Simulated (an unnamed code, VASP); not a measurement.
## Two plane-wave programs on LuV

POSCAR

```
LuV
1.0
    3.3269680000      0.0000000000      0.0000000000
    0.0000000000      3.3269680000      0.0000000000
    0.0000000000      0.0000000000      3.3269680000
V Lu
1 1
Direct
    0.0000000000      0.0000000000      0.0000000000
    0.5000000000      0.5000000000      0.5000000000
```

Contents of INCAR.step1:

```
SYSTEM = LuV
ALGO = Normal
EDIFF = 1E-4
ENCUT = 520
GGA = PE
ISMEAR = -1
LASPH = .True.
LCHARG = .False.
LREAL = .False.
LWAVE = .True.
NBANDS = 26
NELM = 100
PREC = Accurate
SIGMA = 0.1
```

The input INCAR.step2:

```
SYSTEM = LuV
ALGO = Normal
EDIFF = 1E-6
ENCUT = 520
ISIF = 2
ISMEAR = -1
ISTART = 1
LASPH = .True.
LCHARG = .True.
LELF = .True.
LMIXTAU = .True.
LREAL = .False.
LVHAR = .True.
LWAVE = .False.
METAGGA = R2SCAN
NBANDS = 26
NELM = 100
PREC = Accurate
SIGMA = 0.1
```

Contents of KPOINTS:

```
k-points
0
Gamma
  5 5 5
  0 0 0
```

Input for the unnamed code:

```yaml
crystal:
  lattice:
    - [3.326968, 0.0, 0.0]
    - [0.0, 3.326968, 0.0]
    - [0.0, 0.0, 3.326968]
  atoms:
    - { symbol: V, position: [0.0, 0.0, 0.0] }
    - { symbol: Lu, position: [0.5, 0.5, 0.5] }
  symmetry: { tolerance: 0.0003 }
kpoints:
  mp_grid: { grid: [5, 5, 5], shift: [0, 0, 0] }
magnetization:
  spin_polarized: false
scf:
  occupations: { method: fermi_dirac }
hamiltonian:
  pseudopotentials: { kind: paw }
  xc: r2scan
basis:
  ecutwfc: 500
output:
  forces: true
  stress: true
  eigenvalues: true
```

The cell was built by a generator and needn't be a form met in nature.

Alike in both runs: task single point; functional r2SCAN; k mesh 5 × 5 × 5; no spin polarisation.

|  | VASP | unnamed code |
| --- | --- | --- |
| version | VASP 6.6.1 | unnamed code |
| potentials or method | VASP PAW PBE potentials, release 64 (V_sv, Lu) | PAW plane waves |
| plane-wave cutoff (eV) | 520 | 500 |
| occupations | fermi-dirac, width 0.1 eV | fermi-dirac |
| valence electrons in the cell | 38 | 38 |

The unnamed code gave:

```
gap on the k mesh at the Fermi level (eV) : none
pressure (GPa)                            : 6.5
```

Which values does VASP return?

gap on the k mesh at the Fermi level (eV): none; pressure (GPa): 7.1.

A gap of «none» marks a metal or a gap that the smearing closes.

Caveats: the k mesh is coarse (spacing up to 0.38 Å⁻¹), so the values aren't converged; the PAW data sets were made with another functional, which shifts forces and pressure a little (VASP). The runs have no spin-orbit coupling, so splittings on Lu are missing.

Time and hardware:

- unnamed code: 2.6 s of wall time on 1 thread of an Arm Neoverse V2, started by `dft run input.yaml --threads 1 --pin off --max-ram 2560MiB --backend cpu --events-out ev --progress --plain --runs-dir out`.

Each run was timed once on a shared host, so it is rough. A run may also have computed things that aren't shown. The unnamed code was a development build. These times show the scale of the cost.
